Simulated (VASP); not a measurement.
# ZnAs2 (R-3m) in VASP: a series of runs, part 2 of 2

VASP 6.6.1. The steps go on from the part before.

## 3. Single point, r2SCAN

This run uses another cell than the first one, of 19.26 Å³/atom, 1.003 times its volume.

File POSCAR:

```
ZnAs2
1.0
    1.8118123974      1.0460503753      5.0816352699
   -1.8118123974      1.0460503753      5.0816352699
    0.0000000000     -2.0921007507      5.0816352699
Zn As
1 2
Direct
    0.0000000000      0.0000000000      0.0000000000
    0.7798490023      0.7798490023      0.7798490023
    0.2201509977      0.2201509977      0.2201509977
```

File INCAR.step1:

```
SYSTEM = ZnAs2
PREC = Accurate ; ENCUT = 520
ISMEAR = 0 ; SIGMA = 0.1
LREAL = .FALSE. ; LASPH = .TRUE.
NELM = 100 ; NBANDS = 18
GGA = PE ; ALGO = Normal
EDIFF = 1E-4 ; LWAVE = .TRUE.
LCHARG = .FALSE.
```

File INCAR.step2:

```
SYSTEM = ZnAs2
PREC = Accurate ; ENCUT = 520
EDIFF = 1E-7 ; ISMEAR = 0
SIGMA = 0.1 ; LREAL = .FALSE.
LASPH = .TRUE. ; NELM = 100
ALGO = Normal ; ISIF = 2
LWAVE = .FALSE. ; LCHARG = .TRUE.
METAGGA = R2SCAN ; LMIXTAU = .TRUE.
LELF = .TRUE. ; LVHAR = .TRUE.
NBANDS = 18 ; ISTART = 1
```

File KPOINTS:

```
regular mesh
0
G
  6 6 6
  0 0 0
```

Potentials or basis: VASP PAW PBE potentials, release 64 (Zn, As).

On the command line:

```console
cat potpaw_PBE.64/Zn/POTCAR potpaw_PBE.64/As/POTCAR > POTCAR
cp INCAR.step1 INCAR
mpirun -np 1 vasp_std > vasp.out
cp INCAR.step2 INCAR
mpirun -np 1 vasp_std > vasp.out
```

OUTCAR:

```text
SYSTEM = ZnAs2
   PREC = Accurate
   ENCUT = 520
   EDIFF = 1E-7
   ISMEAR = 0
   LREAL = .FALSE.
   LASPH = .TRUE.
   NELM = 100
   ISIF = 2
   METAGGA = R2SCAN
   ISTART = 1

 ion  position               nearest neighbor table
   1  0.000  0.000  0.000-   2 2.71   3 2.71   2 2.71   2 2.71   3 2.71   3 2.71
   2  0.780  0.780  0.780-   3 2.65   3 2.65   3 2.65   1 2.71   1 2.71   1 2.71
   3  0.220  0.220  0.220-   2 2.65   2 2.65   2 2.65   1 2.71   1 2.71   1 2.71

  LATTYP: Found a trigonal (rhomboedric) cell.
 ALAT       =     5.4954438008
 COS(alpha) =     0.7826043209

  Lattice vectors:

 A1 = (   1.8118123974,   1.0460503753,   5.0816352699)
 A2 = (  -1.8118123974,   1.0460503753,   5.0816352699)
 A3 = (   0.0000000000,  -2.0921007507,   5.0816352699)

Analysis of symmetry for initial positions (statically):
=====================================================================
 Subroutine PRICEL returns:
 Original cell was already a primitive cell.

 Routine SETGRP: Setting up the symmetry group for a
 trigonal (rhombohedral) supercell.

 Subroutine GETGRP returns: Found 12 space group operations
 (whereof 12 operations were pure point group operations)
 out of a pool of 12 trial point group operations.

The static configuration has the point symmetry D_3d.

Analysis of symmetry for dynamics (positions and initial velocities):
=====================================================================
 Subroutine PRICEL returns:
 Original cell was already a primitive cell.

 Routine SETGRP: Setting up the symmetry group for a
 trigonal (rhombohedral) supercell.

 Subroutine GETGRP returns: Found 12 space group operations
 (whereof 12 operations were pure point group operations)
 out of a pool of 12 trial point group operations.

The dynamic configuration has the point symmetry D_3d.

 Subroutine INISYM returns: Found 12 space group operations
 (whereof 12 operations are pure point group operations),
 and found     1 'primitive' translations

----------------------------------------------------------------------------------------

                                     Primitive cell

  volume of cell :      57.7857

  direct lattice vectors                    reciprocal lattice vectors
     1.811812397  1.046050375  5.081635270     0.275966762  0.159329484  0.065595682
    -1.811812397  1.046050375  5.081635270    -0.275966762  0.159329484  0.065595682
     0.000000000 -2.092100751  5.081635270     0.000000000 -0.318658968  0.065595682

  length of vectors
     5.495443801  5.495443801  5.495443801     0.325340332  0.325340332  0.325340332

  position of ions in fractional coordinates (direct lattice)
     0.000000000  0.000000000  0.000000000
     0.779849002  0.779849002  0.779849002
     0.220150998  0.220150998  0.220150998

  ion indices of the primitive-cell ions
   primitive index   ion index
                 1           1
                 2           2
                 3           3

----------------------------------------------------------------------------------------

 KPOINTS: regular mesh

Automatic generation of k-mesh.
 Grid dimensions read from file:
 generate k-points for:    6    6    6

 Generating k-lattice:

  Cartesian coordinates                     Fractional coordinates (reciprocal lattice)
     0.045994460  0.026554914  0.010932614     0.166666667 -0.000000000  0.000000000
    -0.045994460  0.026554914  0.010932614    -0.000000000  0.166666667  0.000000000
     0.000000000 -0.053109828  0.010932614     0.000000000  0.000000000  0.166666667

  Length of vectors
     0.054223389  0.054223389  0.054223389

  Shift w.r.t. Gamma in fractional coordinates (k-lattice)
     0.000000000  0.000000000  0.000000000

 Subroutine IBZKPT returns following result:
 ===========================================

 Found     32 irreducible k-points:

 Following reciprocal coordinates:
            Coordinates               Weight
  0.000000  0.000000  0.000000      1.000000
  0.166667  0.000000  0.000000      6.000000
  0.333333 -0.000000 -0.000000      6.000000
  0.500000  0.000000  0.000000      3.000000
  0.166667  0.166667  0.000000      6.000000
  0.333333  0.166667  0.000000     12.000000
[... 16 lines left out ...]
  0.500000  0.500000  0.166667      6.000000
 -0.333333  0.500000  0.166667     12.000000
 [... further k-points ...]
   k-points           NKPTS =     32   k-points in BZ     NKDIM =     32   number of bands    NBANDS=     18
   number of dos      NEDOS =    301   number of ions     NIONS =      3
   total plane-waves  NPLWV =  74088
   dimension x,y,z NGX =    42 NGY =   42 NGZ =   42
   dimension x,y,z NGXF=    84 NGYF=   84 NGZF=   84
   ions per type =               1   2
   NGX,Y,Z   is equivalent  to a cutoff of  12.71, 12.71, 12.71 a.u.
   NGXF,Y,Z  is equivalent  to a cutoff of  25.41, 25.41, 25.41 a.u.
 SYSTEM =  ZnAs2
   PREC   = accura    normal or accurate (medium, high low for compatibility)
   ISTART =      1    job   : 0-new  1-cont  2-samecut
   ICHARG =      0    charge: 1-file 2-atom 10-const
   ISPIN  =      1    spin polarized calculation?
   LNONCOLLINEAR =      F non collinear calculations
   LSORBIT =      F    spin-orbit coupling
   LASPH  =      T    aspherical Exc in radial PAW
   ENCUT  =  520.0 eV  38.22 Ry    6.18 a.u.  10.22 10.22 10.22*2*pi/ulx,y,z
   NELM   =    100;   NELMIN=  2; NELMDL=  0     # of ELM steps
   EDIFF  = 0.1E-06   stopping-criterion for ELM
   LREAL  =      F    real-space projection
   EDIFFG = 0.1E-05   stopping-criterion for IOM
   NSW    =      0    number of steps for IOM
   IBRION =     -1    ionic relax: 0-MD 1-quasi-New 2-CG
   NFREE  =      0    steps in history (QN), initial steepest desc. (CG)
   ISIF   =      2    stress and relaxation
   ISYM   =      2    0-nonsym 1-usesym 2-fastsym
   POTIM  = 0.5000    time-step for ionic-motion
   TEBEG  =    0.0;   TEEND  =   0.0 temperature during run
   PSTRESS=    0.0 pullay stress
   NELECT =      22.0000    total number of electrons
   NUPDOWN=      -1.0000    fix difference up-down
   EMIN   =  10.00;   EMAX   =-10.00  energy-range for DOS
   EFERMI =   0.00;   METHOD = LEGACY
   ISMEAR =     0;   SIGMA  =   0.10  broadening in eV -4-tet -1-fermi 0-gaus
   EFERMI_NEDOS =   21; number of points for ismear=-14 and -15
   IALGO  =     38    algorithm
   IMIX   =      4    mixing-type and parameters
     AMIX     =   0.40;   BMIX     =  1.00
     AMIX_MAG =   1.60;   BMIX_MAG =  1.00
  volume/ion in A,a.u.               =      19.26       129.99
  Fermi-wavevector in a.u.,A,eV,Ry     =   1.186521  2.242200 19.154728  1.407833
  Thomas-Fermi vector in A             =   2.322692
   LORBIT       =      0    0 simple, 1 ext, 2 COOP (PROOUT), +10 PAW based schemes
   METAGGA = R2SCAN    functional components
   LHFCALC =     F    Hartree Fock is set to
   AEXX    =    0.0000 exact exchange contribution
   IVDW    =     0    specifies the selected vdW correction
   LEPSILON=     F    determine dielectric tensor
   LRPA    =     F    only Hartree local field effects (RPA)
 non-spin polarized calculation
 Gauss-broadening in eV      SIGMA  =   0.10
  energy-cutoff  :      520.00
  volume of cell :       57.79
 maximum number of plane-waves:      1572
 NGX is ok and might be reduce to    42
   NGX = 21   NGY = 21   NGZ = 21

 number of electron      21.9999993 magnetization

 Free energy of the ion-electron system (eV)
  ---------------------------------------------------
  ext. energy  EPLUGINS =         0.00000000
  ---------------------------------------------------
  free energy    TOTEN  =       -37.61363703 eV

  energy without entropy =      -37.60626606  energy(sigma->0) =      -37.60995155

 E-fermi :   4.6556     XC(G=0): -11.0262

 val. band max:        4.5973482028   @ k =   0.5000   0.3333   0.3333
 cond. band min:       4.6576448866   @ k =   0.5000   0.1667  -0.0000
 fundamental gap:      0.0602966838
 Fermi energy:         4.6556002898

 k-point     1 :       0.0000    0.0000    0.0000
  band No.  band energies     occupation
      1     -10.3400      2.00000
      2      -4.9852      2.00000
      3      -3.1491      2.00000
      4      -3.0151      2.00000
      5      -3.0151      2.00000
      6      -2.8608      2.00000
[... 10 lines left out ...]
     17      11.9804      0.00000
     18      13.9658      0.00000
[... 463 lines left out ...]
 k-point    24 :      -0.3333    0.5000    0.1667
  band No.  band energies     occupation
      1      -7.7806      2.00000
      2      -6.0191      2.00000
      3      -3.1270      2.00000
      4      -2.9942      2.00000
      5      -2.9410      2.00000
      6      -2.8697      2.00000
[... 10 lines left out ...]
     17      12.5729      0.00000
     18      14.6881      0.00000

 [... further k-points ...]
[... 5 lines left out ...]
  --------------------------------------------------------------------------------------
  -------------------------------------------------------------------------------------
  Total       -0.0120635     -0.0120635      0.0082992      0.0000000     -0.0000000      0.0000000
  in kB       -0.3344749     -0.3344749      0.2301040      0.0000000     -0.0000000      0.0000000
  external PRESSURE =      -0.1462820 kB  Pullay stress =       0.0000000 kB

 VOLUME and BASIS-vectors are now :
 -----------------------------------------------------------------------------
  energy-cutoff  :      520.00
  volume of cell :       57.79
      direct lattice vectors                 reciprocal lattice vectors
     1.811812397  1.046050375  5.081635270     0.275966762  0.159329484  0.065595682
    -1.811812397  1.046050375  5.081635270    -0.275966762  0.159329484  0.065595682
     0.000000000 -2.092100751  5.081635270     0.000000000 -0.318658968  0.065595682

 POSITION                                       TOTAL-FORCE (eV/Angst)
 -----------------------------------------------------------------------------------
      0.00000      0.00000      0.00000        -0.000000      0.000000      0.000000
      0.00000     -0.00000     11.88872         0.000000     -0.000000      0.020808
      0.00000     -0.00000      3.35618         0.000000      0.000000     -0.020808
 -----------------------------------------------------------------------------------
    total drift:                                0.000000     -0.000000      0.000000

  FREE ENERGIE OF THE ION-ELECTRON SYSTEM (eV)
  ---------------------------------------------------
  free  energy   TOTEN  =       -37.6136370312 eV

  energy  without entropy=      -37.6062660627  energy(sigma->0) =      -37.60995155
```

Wall time 5.2 min (1 thread of AMD EPYC 7R43 (Zen 3), shared host); peak memory 0.25 GiB.

Results:

```yaml
Free_energy: -37.6136 eV
Pressure: 0.0 GPa
Largest_force: 0.021 eV/Å
Band_gap_on_the_k_mesh: zero (band 11 reaches 6.03 eV, above the bottom of band 12 at 3.41 eV)
```

Forces on the atoms (eV/Å):
```
Zn   0.000  0.000  0.000
As   0.000  0.000  0.021
As   0.000  0.000 -0.021
```

Caveat: the PAW data sets were made with another functional, which shifts forces and pressure a little.
